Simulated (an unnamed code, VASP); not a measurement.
# Cross-check of SnS2 between VASP and the unnamed code

Wanted: the spread between two codes on one cell, functional and k mesh. The cell is taken from a series of runs on this material, whose earlier steps may have relaxed, scaled, displaced or heated it; both programs get it as it stands.

Method: plane waves, with VASP 6.6.1 beside it; PBE, in the unnamed code.

## (1) The starting structure

The cell holds 3 atoms: 1 Sn and 2 S. Its edges and angles: a = 3.615 Å, b = 3.588 Å, c = 30.000 Å, α = 90.0°, β = 90.0°, γ = 120.2°. Vacuum lies along c.

## (2) the unnamed code: zone-centre phonons, PBE

The unnamed code runs on its PAW soft_1 files.

Second derivatives magnify differences that forces hide, and they need a tight electronic threshold.

Contents of input.yaml:

```yaml
crystal:
  lattice:
    - [3.6146835412, 0.0, 0.0]
    - [-1.8073417706, 3.0991036956, 0.0]
    - [0.0, 0.0, 30.0]
  atoms:
    - { symbol: Sn, position: [0.333016909, 0.666033818, 0.3333333333] }
    - { symbol: S, position: [0.6668248788, 0.3336497577, 0.3872517153] }
    - { symbol: S, position: [0.6668248788, 0.3336497577, 0.2794149514] }
  periodic: [true, true, false]
kpoints:
  mp_grid: { grid: [9, 9, 1] }
hamiltonian:
  xc: pbe
  pseudopotentials: { kind: paw, paw: { folder: soft_1 } }
scf:
  occupations: { method: fixed }
output:
  eigenvalues: true
phonons:
  method: dfpt
```

Launch:

```
$ dft run input.yaml --threads 4 --pin off --max-ram 16384MiB --backend cpu --events-out ev --progress --plain --runs-dir out
```

Numbers of over 12 decimals in the logs are rounded to 6 here.

The program printed:

```text
zone centre: on kpoints.mp_grid the ground state, and the responses unless they are solved on pairs of k-points, stand on 25 of the mesh's 81 k-points, reduced under 2 symmetry operations, with k and −k counted as one. Each operation leaves every solved displacement unchanged or reverses it
Engine: dft, aarch64-unknown-linux-gnu
Pseudopotentials: kind: paw
Pseudopotential: Sn, paw, valence charge 14, recommended cutoff 420 eV (normal), soft_1/Sn.paw
Pseudopotential: S, paw, valence charge 6, recommended cutoff 420 eV (normal), soft_1/S.paw
Functional definition: PBE
  parameter kappa = 0.804
  parameter beta = 0.066725
  exchange = pbe_x(kappa = kappa, mu = beta*pi^2/3)
  correlation = pbe_c(beta = beta)
Crystal: 3 atoms, lattice volume = 336.068 Å³
Basis set: ecut = 420 eV, 6497 PW (Γ), exchange–correlation on 60×60×432 points (8 copies of the dense FFT grid, shifted against one another)
Bands: 17, of which v1, the nominal top of the filled ones, is band 13 counted from 1 (12 counted from 0)
Symmetry: 4 space group operations
k-points: 25 of 81 (irreducible under 2 space group operations, time reversal used)
Non-local potential: Sn, projectors of the file, l = 0: 2, l = 1: 2, l = 2: 2, l = 3: 1
Non-local potential: S, projectors of the file, l = 0: 2, l = 1: 2, l = 2: 1
PAW form: soft (Blöchl's): semilocal exchange-correlation on the pseudo side does not see the compensation charge
PAW one-centre angular grid: Sn, 590 points (default); XC on 64 Gauss nodes
PAW one-centre angular grid: S, 110 points (default); XC on 64 Gauss nodes
Initial density: superposition of atomic densities (neutral atoms: chi_scale 0, normalization atom)
Initial wavefunctions: pseudopotential atomic-orbital guess
Functional: x = pbe(κ = 0.804, μ = 0.219515), c = pbe(β = 0.066725)
SCF iter   1: F=—  HF=-7829.341996 eV  |F-HF|=—  |Δ(HF+E_count)|=         —  Δρ=1.87e-2  dr2=2.23e0  ethr=3.10e-3  ⟨swp⟩=8.5  Hψ=2741  notcnv=0  defer=48
preconditioner: auto → none  [insulator: Δε(μ)=1.330 eV  Ē_g=15.169 eV  n_scr=16 (ndim 8)  ℏωp=10.3 eV  f_vac=0.758  ε∞_Penn≈1.5]
SCF iter   2: F=—  HF=-7828.888337 eV  |F-HF|=—  |Δ(HF+E_count)|=   4.54e-1  Δρ=9.97e-3  dr2=8.24e-1  ethr=3.10e-3  ⟨swp⟩=5.0  Hψ=1481  notcnv=0  defer=49
SCF iter   3: F=—  HF=-7828.706190 eV  |F-HF|=—  |Δ(HF+E_count)|=   1.82e-1  Δρ=4.78e-3  dr2=8.38e-2  ethr=3.10e-3  ⟨swp⟩=4.1  Hψ=917  notcnv=0  defer=50
SCF iter   4: F=—  HF=-7828.697446 eV  |F-HF|=—  |Δ(HF+E_count)|=   8.74e-3  Δρ=1.90e-3  dr2=8.04e-3  ethr=3.22e-4  ⟨swp⟩=3.8  Hψ=962  notcnv=0  defer=50
SCF iter   5: F=—  HF=-7828.697430 eV  |F-HF|=—  |Δ(HF+E_count)|=   1.65e-5  Δρ=3.27e-4  dr2=2.44e-4  ethr=3.09e-5  ⟨swp⟩=3.7  Hψ=795  notcnv=0  defer=50
SCF iter   6: F=—  HF=-7828.697510 eV  |F-HF|=—  |Δ(HF+E_count)|=   8.05e-5  Δρ=6.29e-5  dr2=7.65e-6  ethr=9.37e-7  ⟨swp⟩=2.8  Hψ=911  notcnv=0  defer=50
SCF iter   7: F=—  HF=-7828.697517 eV  |F-HF|=—  |Δ(HF+E_count)|=   6.81e-6  Δρ=1.16e-5  dr2=6.28e-7  ethr=2.94e-8  ⟨swp⟩=3.3  Hψ=984  notcnv=0  defer=50
SCF iter   8: F=—  HF=-7828.697564 eV  |F-HF|=—  |Δ(HF+E_count)|=   4.69e-5  Δρ=2.21e-6  dr2=1.44e-8  ethr=2.41e-9  ⟨swp⟩=3.2  Hψ=948  notcnv=0  defer=50
SCF iter   9: F=—  HF=-7828.697564 eV  |F-HF|=—  |Δ(HF+E_count)|=   2.81e-9  Δρ=5.55e-7  dr2=7.62e-10  ethr=5.54e-11  ⟨swp⟩=4.1  Hψ=1111  notcnv=0  defer=50
SCF iter  10: F=-7828.697564 eV  HF=-7828.697564 eV  |F-HF|=1.64e-11  |Δ(HF+E_count)|=  4.73e-11  Δρ=8.79e-8  dr2=2.00e-11  ethr=1.00e-12  ⟨swp⟩=22.4  Hψ=5669  notcnv=0
SCF 1 converged in 10 iterations: F = -7828.697564 eV  dr2 = 2.00e-11
  greatest PAW one-centre occupation: 0.993 electrons in one spin orbital (limit 2), on the Sn atom at site 0 (counted from 0), in its partial waves of l = 2
DFPT response loops at Γ: preconditioner auto → none (the input reference at scf.mixing.eps_inf says where Resta's filter doesn't serve); β = 0.50; Broyden in place of MSR1
SCF converged after 10 iterations
Free energy (F): -7828.697564 eV
Harris-Foulkes:  -7828.697564 eV  (|F-HF|=1.64e-11)
Internal energy: -7828.697564 eV  (E = F + TS)
E sigma→0 (E₀):  -7828.697564 eV
Fermi energy:    -6.361804 eV
--- Per-component energies (eV) ---
  E_band       = -461.441954
  E_kinetic    = 377.660922
  E_local      = -34613.714412  (includes V_loc(G=0)·N_el)
  E_nonlocal   = 214.262429
  E_hartree    = 17074.677532
  E_xc         = -301.511120
  E_vxc        = -242.939283  (∫ρ·V_xc dr)
  E_paw        = -5588.752070  (= ΣΔE_a)
  E_vpaw       = -346.067050  (= ΣTr[D̂ρ^β])
  E_aug_tail   = 0.000296  (compensation charges beyond the density's cutoff)
  E_ewald      = 15008.678859
  E_smearing   = -0.000000  (= −TS)
  E_closure    = 0.000000  (closes the sum)
  Σ components = -7828.697564   (vs F -7828.697564, Δ=0.00e0)
--- Band table (eV; the first three rows and the last of 25) ---
  k-point 0: bands = [... 9 lower, -7.1757, -7.1157, -6.4113, -6.3618, -5.2510, -1.7607 (-1.7607°), -1.3565, -1.2507]
  k-point 1: bands = [... 9 lower, -7.8537, -7.4080, -6.9442, -6.4990, -4.6669, -1.8489, -1.1977, -1.1027]
  k-point 2: bands = [... 9 lower, -8.4610, -7.9101, -7.3151, -6.7064, -4.5070, -2.6190, -0.7223, -0.6758]
  k-point 24: bands = [... 9 lower, -9.6798, -9.6763, -7.7290, -6.8402, -4.5895, -2.7891, -0.7484, -0.0412]
  ° read free of the cell's end (the report's vacuum.weakly_bound_levels)
--- Phonons (Γ-DFPT): 6 representative perturbations + reference, on 25 of 81 k-points (Σ response iterations 26) ---
  k mesh reduced under 2 symmetry operations, with k and −k counted as one. Each operation leaves every solved displacement unchanged or reverses it
  ASR residual: 9.201e-5 → 0.000e0 eV/Å²; symmetrization residual: 5.086e-6 eV/Å²
  ASR residual per site (eV/Å²): 6.31e-5 9.20e-5 9.20e-5
  Γ frequencies (cm⁻¹): -118.00 -113.41 0.00 0.00 0.00 185.98 188.52 338.93 351.29
  non-analytic LO–TO correction: not included (Born effective charges unavailable; polar crystals: no LO–TO splitting at Γ)
```

It took 35 s on 4 threads of Arm Neoverse V1, shared host; peak memory 1.1 GiB.

## (3) VASP: zone-centre phonons, PBE

The same cell, functional and mesh now go to VASP, with its own data sets.

Lines of VASP's logs that name or quote its potential files are left out.

Contents of INCAR:

```
SYSTEM = SnS2
PREC = Accurate
ENCUT = 500
EDIFF = 1E-08
NELM = 120
ISMEAR = 0
SIGMA = 0.01
LREAL = .FALSE.
ALGO = Normal
GGA = PE
NBANDS = 19
LORBIT = 11
LWAVE = .FALSE.
LCHARG = .FALSE.
ISIF = 2
IBRION = 8
LASPH = .TRUE.
GGA_COMPAT = .FALSE.
EFERMI = MIDGAP
NELMDL = -8
KPAR = 2
```

Contents of POSCAR:

```
SnS2
1.0
    3.6146835412      0.0000000000      0.0000000000
   -1.8073417706      3.0991036956      0.0000000000
    0.0000000000      0.0000000000     30.0000000000
Sn S
1 2
Direct
    0.3330169090      0.6660338180      0.3333333333
    0.6668248789      0.3336497577      0.3872517152
    0.6668248789      0.3336497577      0.2794149513
```

Contents of KPOINTS:

```
Automatic mesh
0
Gamma
9 9 1
0 0 0
```

PAW data sets: Sn_d and S (PBE family, release 64).

Launch:

```
$ mpirun -np 2 vasp_std
```

The program printed:

```text
[banner, memory and clock lines left out]
running    2 mpi-ranks, on    1 nodes
 distrk:  each k-point on    1 cores,    2 groups
 distr:  one band on    1 cores,    1 groups

 POSCAR found type information on POSCAR SnS
 POSCAR found :  2 types and       3 ions
 LDA part: xc-table for (Slater+PW92), standard interpolation
 POSCAR, INCAR and KPOINTS ok, starting setup
 FFT: planning ... GRIDC
 FFT: planning ... GRID_SOFT
 FFT: planning ... GRID
 WAVECAR not read
 entering main loop
       N       E                     dE             d eps       ncg     rms          rms(c)
DAV:   1     0.181684456553E+03    0.18168E+03   -0.10663E+04  1142   0.102E+03
DAV:   2     0.109070026554E+02   -0.17078E+03   -0.16601E+03  1243   0.222E+02
DAV:   3    -0.122112253794E+02   -0.23118E+02   -0.23036E+02  1178   0.935E+01
DAV:   4    -0.129784646647E+02   -0.76724E+00   -0.76627E+00  1392   0.201E+01
DAV:   5    -0.129916690555E+02   -0.13204E-01   -0.13202E-01  1440   0.265E+00
DAV:   6    -0.129919153765E+02   -0.24632E-03   -0.24632E-03  1395   0.296E-01
DAV:   7    -0.129919210173E+02   -0.56409E-05   -0.56409E-05  1481   0.422E-02
DAV:   8    -0.129919211296E+02   -0.11227E-06   -0.11217E-06  1403   0.564E-03    0.805E+00
DAV:   9    -0.123858802542E+02    0.60604E+00   -0.14662E+00  1459   0.120E+01    0.594E+00
DAV:  10    -0.123614712394E+02    0.24409E-01   -0.46436E-01  1152   0.409E+00    0.925E-01
DAV:  11    -0.123523133050E+02    0.91579E-02   -0.66314E-02  1321   0.230E+00    0.668E-01
DAV:  12    -0.123525659975E+02   -0.25269E-03   -0.44657E-03  1074   0.442E-01    0.170E-01
DAV:  13    -0.123526081524E+02   -0.42155E-04   -0.64392E-04  1447   0.218E-01    0.110E-01
DAV:  14    -0.123526915851E+02   -0.83433E-04   -0.14874E-04  1129   0.738E-02    0.337E-02
[...]
DAV:  21    -0.123527629440E+02   -0.43161E-05   -0.94210E-08  1004   0.902E-04    0.148E-03
DAV:  22    -0.123527635683E+02   -0.62429E-06   -0.17405E-08  1086   0.660E-04    0.163E-04
DAV:  23    -0.123527639302E+02   -0.36190E-06   -0.35964E-09   984   0.321E-04    0.280E-04
DAV:  24    -0.123527640982E+02   -0.16803E-06   -0.13552E-09   997   0.145E-04    0.150E-04
DAV:  25    -0.123527643093E+02   -0.21110E-06   -0.30755E-09   846   0.157E-04    0.488E-05
DAV:  26    -0.123527643836E+02   -0.74286E-07   -0.60964E-10  1004   0.829E-05    0.100E-04
DAV:  27    -0.123527644182E+02   -0.34652E-07    0.23487E-13   869   0.655E-05    0.244E-05
DAV:  28    -0.123527644200E+02   -0.17790E-08    0.28004E-10   824   0.277E-05
   1 F= -.12352764E+02 E0= -.12352764E+02  d E =0.000000E+00
 Linear response reoptimize wavefunctions to high precision
DAV:   1    -0.123527644206E+02   -0.53114E-09    0.27427E-10   863   0.215E-05
DAV:   2    -0.123527644205E+02    0.34561E-10    0.27666E-10   692   0.842E-06
 Linear response DOF=           6
 Linear response progress:
  Degree of freedom:   1/  6
       N       E                     dE             d eps       ncg     rms          rms(c)
RMM:   1    -0.206075943514E+00   -0.20608E+00    0.97936E-01  1829   0.146E+01
RMM:   2    -0.211235021120E+00   -0.51591E-02   -0.16366E-02  2757   0.101E+00    0.909E-02
RMM:   3    -0.211079391814E+00    0.15563E-03   -0.14695E-03  2937   0.262E-01    0.504E-02
RMM:   4    -0.210721504059E+00    0.35789E-03   -0.14156E-04  3039   0.929E-02    0.215E-02
RMM:   5    -0.210576499837E+00    0.14500E-03   -0.26331E-05  3039   0.370E-02    0.555E-03
RMM:   6    -0.210577925665E+00   -0.14258E-05   -0.35838E-06  3327   0.147E-02    0.221E-03
RMM:   7    -0.210585780510E+00   -0.78548E-05   -0.42235E-07  3301   0.582E-03    0.388E-04
RMM:   8    -0.210589094668E+00   -0.33142E-05   -0.20625E-07  3476   0.254E-03    0.779E-05
RMM:   9    -0.210589581110E+00   -0.48644E-06   -0.55411E-08  3350   0.105E-03    0.549E-05
RMM:  10    -0.210589617452E+00   -0.36342E-07   -0.24670E-08  3519   0.495E-04    0.139E-05
RMM:  11    -0.210589602881E+00    0.14571E-07    0.66660E-09  3450   0.219E-04    0.834E-06
RMM:  12    -0.210589597926E+00    0.49549E-08   -0.16078E-08  3482   0.105E-04    0.422E-06
 first order change of Fermi-energy   0.10318E-03
 force on displaced ion       1 direction 1 :  -5.242  -0.002   0.000
 Linear response progress:
  Degree of freedom:   2/  6
       N       E                     dE             d eps       ncg     rms          rms(c)
RMM:   1    -0.205877303865E+00   -0.20588E+00    0.98722E-01  1113   0.146E+01
RMM:   2    -0.211044299783E+00   -0.51670E-02   -0.16372E-02  1682   0.102E+00    0.909E-02
RMM:   3    -0.210904851211E+00    0.13945E-03   -0.14387E-03  1792   0.258E-01    0.502E-02
RMM:   4    -0.210546424275E+00    0.35843E-03   -0.13824E-04  1839   0.902E-02    0.214E-02
RMM:   5    -0.210401767385E+00    0.14466E-03   -0.25684E-05  1851   0.365E-02    0.542E-03
RMM:   6    -0.210404513954E+00   -0.27466E-05   -0.33036E-06  2039   0.142E-02    0.236E-03
RMM:   7    -0.210413068552E+00   -0.85546E-05   -0.65052E-07  1989   0.588E-03    0.351E-04
RMM:   8    -0.210415076197E+00   -0.20076E-05   -0.51356E-08  2065   0.240E-03    0.138E-04
RMM:   9    -0.210416176872E+00   -0.11007E-05   -0.18926E-08  2032   0.103E-03    0.802E-05
RMM:  10    -0.210416233927E+00   -0.57055E-07    0.81897E-09  2103   0.471E-04    0.178E-05
RMM:  11    -0.210416147080E+00    0.86847E-07   -0.95616E-10  2125   0.217E-04    0.168E-05
[...]
RMM:   2    -0.244034440768E+00   -0.34940E-02   -0.17911E-02  1724   0.105E+00    0.206E-01
RMM:   3    -0.242766787521E+00    0.12677E-02   -0.24436E-03  1896   0.327E-01    0.109E-01
RMM:   4    -0.241925383834E+00    0.84140E-03   -0.42043E-04  1886   0.147E-01    0.638E-02
RMM:   5    -0.241346796911E+00    0.57859E-03   -0.13775E-04  1895   0.895E-02    0.236E-02
RMM:   6    -0.241298201650E+00    0.48595E-04   -0.15503E-05  2052   0.314E-02    0.129E-02
RMM:   7    -0.241390441631E+00   -0.92240E-04   -0.48209E-06  1879   0.158E-02    0.374E-03
RMM:   8    -0.241400739776E+00   -0.10298E-04    0.55926E-07  1948   0.526E-03    0.114E-03
RMM:   9    -0.241407685027E+00   -0.69453E-05   -0.18353E-06  1968   0.213E-03    0.470E-04
RMM:  10    -0.241409883676E+00   -0.21986E-05   -0.11119E-07  1896   0.960E-04    0.342E-04
RMM:  11    -0.241410307713E+00   -0.42404E-06   -0.73876E-07  1935   0.579E-04    0.110E-04
RMM:  12    -0.241410075787E+00    0.23193E-06   -0.10736E-06  1900   0.446E-04    0.203E-04
RMM:  13    -0.241409183993E+00    0.89179E-06   -0.80161E-07  1906   0.189E-04    0.808E-05
RMM:  14    -0.241409014695E+00    0.16930E-06   -0.34156E-07  1893   0.198E-04    0.628E-05
RMM:  15    -0.241409435369E+00   -0.42067E-06   -0.30691E-07  1921   0.848E-05    0.954E-05
RMM:  16    -0.241409324392E+00    0.11098E-06   -0.29208E-07  2004   0.335E-05    0.195E-05
RMM:  17    -0.241409296239E+00    0.28153E-07   -0.91325E-09  1842   0.305E-05    0.783E-06
RMM:  18    -0.241409292822E+00    0.34162E-08   -0.44646E-08  1752   0.230E-05    0.281E-06
 first order change of Fermi-energy  -0.89539E-03
 force on displaced ion       1 direction 3 :   0.000  -0.001 -17.560
 Linear response progress:
  Degree of freedom:   4/  6
       N       E                     dE             d eps       ncg     rms          rms(c)
RMM:   1    -0.100760411680E+00   -0.10076E+00    0.65323E-03  3575   0.179E+00
RMM:   2    -0.100018527541E+00    0.74188E-03   -0.39515E-03  2743   0.403E-01    0.124E-01
RMM:   3    -0.100457148161E+00   -0.43862E-03   -0.36522E-04  3012   0.124E-01    0.585E-02
RMM:   4    -0.100895490202E+00   -0.43834E-03   -0.93423E-05  3028   0.566E-02    0.140E-02
RMM:   5    -0.100967781966E+00   -0.72292E-04   -0.84787E-06  3205   0.183E-02    0.655E-03
RMM:   6    -0.100951729205E+00    0.16053E-04   -0.98439E-07  3157   0.565E-03    0.312E-03
RMM:   7    -0.100967891793E+00   -0.16163E-04   -0.13366E-07  3130   0.255E-03    0.501E-04
RMM:   8    -0.100966390077E+00    0.15017E-05    0.74793E-07  3378   0.736E-04    0.160E-04
RMM:   9    -0.100965644139E+00    0.74594E-06    0.17736E-07  3187   0.253E-04    0.372E-05
RMM:  10    -0.100966054667E+00   -0.41053E-06   -0.88546E-08  3433   0.949E-05    0.197E-05
RMM:  11    -0.100966125499E+00   -0.70832E-07    0.40072E-07  3449   0.347E-05    0.121E-05
RMM:  12    -0.100966126889E+00   -0.13904E-08    0.77131E-08  3411   0.128E-05    0.342E-06
 first order change of Fermi-energy  -0.23345E-03
 force on displaced ion       2 direction 1 :  -0.465  -0.003   0.002
 Linear response progress:
  Degree of freedom:   5/  6
       N       E                     dE             d eps       ncg     rms          rms(c)
RMM:   1    -0.100721533988E+00   -0.10072E+00    0.46847E-03  2166   0.179E+00
RMM:   2    -0.998260270899E-01    0.89551E-03   -0.40509E-03  1683   0.406E-01    0.123E-01
RMM:   3    -0.100264206612E+00   -0.43818E-03   -0.34812E-04  1830   0.122E-01    0.584E-02
RMM:   4    -0.100706796526E+00   -0.44259E-03   -0.92360E-05  1854   0.559E-02    0.137E-02
RMM:   5    -0.100775253855E+00   -0.68457E-04   -0.81010E-06  1961   0.176E-02    0.632E-03
RMM:   6    -0.100760600697E+00    0.14653E-04   -0.80112E-07  1933   0.523E-03    0.296E-03
RMM:   7    -0.100775761102E+00   -0.15160E-04   -0.17075E-07  1905   0.236E-03    0.540E-04
RMM:   8    -0.100775728428E+00    0.32675E-07   -0.37421E-08  2029   0.680E-04    0.191E-04
RMM:   9    -0.100775031456E+00    0.69697E-06   -0.18945E-07  1973   0.205E-04    0.540E-05
RMM:  10    -0.100775252552E+00   -0.22110E-06   -0.14801E-07  1992   0.105E-04    0.162E-05
RMM:  11    -0.100775347702E+00   -0.95151E-07   -0.11212E-08  2123   0.379E-05    0.117E-05
RMM:  12    -0.100775339184E+00    0.85188E-08    0.16498E-07  2057   0.160E-05    0.315E-06
RMM:  13    -0.100775351291E+00   -0.12108E-07   -0.32696E-08  2059   0.548E-06    0.112E-06
RMM:  14    -0.100775357578E+00   -0.62868E-08   -0.31486E-09  1719   0.346E-06    0.404E-07
 first order change of Fermi-energy   0.85202E-01
 force on displaced ion       2 direction 2 :   0.000  -0.560  -0.062
 Linear response progress:
  Degree of freedom:   6/  6
       N       E                     dE             d eps       ncg     rms          rms(c)
RMM:   1    -0.145318732071E+00   -0.14532E+00    0.35840E-03  2138   0.192E+00
RMM:   2    -0.142246111185E+00    0.30726E-02   -0.51616E-03  1820   0.400E-01    0.188E-01
RMM:   3    -0.142023242972E+00    0.22287E-03   -0.53877E-04  1899   0.131E-01    0.834E-02
RMM:   4    -0.141984628759E+00    0.38614E-04   -0.13311E-04  1919   0.619E-02    0.436E-02
RMM:   5    -0.142006780054E+00   -0.22151E-04   -0.27268E-05  1936   0.289E-02    0.139E-02
RMM:   6    -0.142013047171E+00   -0.62671E-05   -0.28197E-06  1962   0.101E-02    0.484E-03
RMM:   7    -0.142011551889E+00    0.14953E-05   -0.73822E-07  1831   0.468E-03    0.106E-03
RMM:   8    -0.142015033028E+00   -0.34811E-05   -0.14390E-07  1922   0.175E-03    0.761E-04
RMM:   9    -0.142017350283E+00   -0.23173E-05   -0.20975E-07  1882   0.842E-04    0.242E-04
RMM:  10    -0.142018942119E+00   -0.15918E-05   -0.50925E-07  1816   0.639E-04    0.212E-04
RMM:  11    -0.142020177065E+00   -0.12349E-05    0.30607E-07  1948   0.473E-04    0.104E-04
RMM:  12    -0.142021510158E+00   -0.13331E-05   -0.10985E-06  1979   0.338E-04    0.513E-05
RMM:  13    -0.142021940873E+00   -0.43072E-06   -0.56970E-08  1989   0.200E-04    0.419E-05
RMM:  14    -0.142021968468E+00   -0.27595E-07    0.24952E-07  2053   0.105E-04    0.201E-05
RMM:  15    -0.142021998964E+00   -0.30496E-07   -0.25694E-07  1946   0.724E-05    0.106E-05
RMM:  16    -0.142022050037E+00   -0.51073E-07    0.16833E-07  1925   0.489E-05    0.401E-06
RMM:  17    -0.142022064318E+00   -0.14280E-07    0.47038E-08  1916   0.293E-05    0.295E-06
RMM:  18    -0.142022064998E+00   -0.68083E-09   -0.78742E-08  1838   0.290E-05    0.257E-06
 first order change of Fermi-energy   0.17731E+00
 force on displaced ion       2 direction 3 :   0.000  -0.075 -11.664
 Linear response finished
```

(Part 1 of 2 ends here.)

[Lines on the potential files, build, host, timing and source positions are cut from VASP's logs without a mark.]

[Logs are printed without paths, hosts, clocks, repeated set-up lines and the standing remarks that a program may print on its own settings, such as how far it seeks lower states.]

[Hosts, paths, dates, database ids (printed as entryN), source tags and the programs' standing remarks are cut or masked in the printed files.]

[VASP runs that did not converge can be left out without a line of their own.]
